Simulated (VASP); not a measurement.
Energy against volume of EuO (rock salt). These are optB86b-vdW, VASP's PBE PAW potentials (set 64) (plane waves; VASP) values and carry that method's errors. Numerical set-up: 520 eV cut-off, 9×9×9 Γ-centred mesh, Gaussian smearing of 0.050 eV, potentials Eu_2 O.

The 4f electrons are frozen in the core of the lanthanide potential, so 4f levels, which can set the real gap, and their magnetism are missing.

```json
[
 {"V (Å³/atom)": "14.565", "E (eV/atom)": "-4.78533"},
 {"V (Å³/atom)": "15.015", "E (eV/atom)": "-4.79114"},
 {"V (Å³/atom)": "15.465", "E (eV/atom)": "-4.78655"},
 {"V (Å³/atom)": "15.916", "E (eV/atom)": "-4.77321"}
]
```

### Question
Fit these four points and predict the energy of the run at 14.114 Å³/atom.

### Answer
A cubic in V^(−2/3), the third-order Birch-Murnaghan form, passes through the four points with V0 = 15.03 Å³/atom and B0 = 123 GPa, and gives -4.7671 eV/atom there. The run gave -4.7672 eV/atom, -0.2 meV/atom from the fit; all five points give B0 = 122 GPa.

The compound is EuO in the rock salt structure. It was relaxed first, which changed the volume by -11 %.
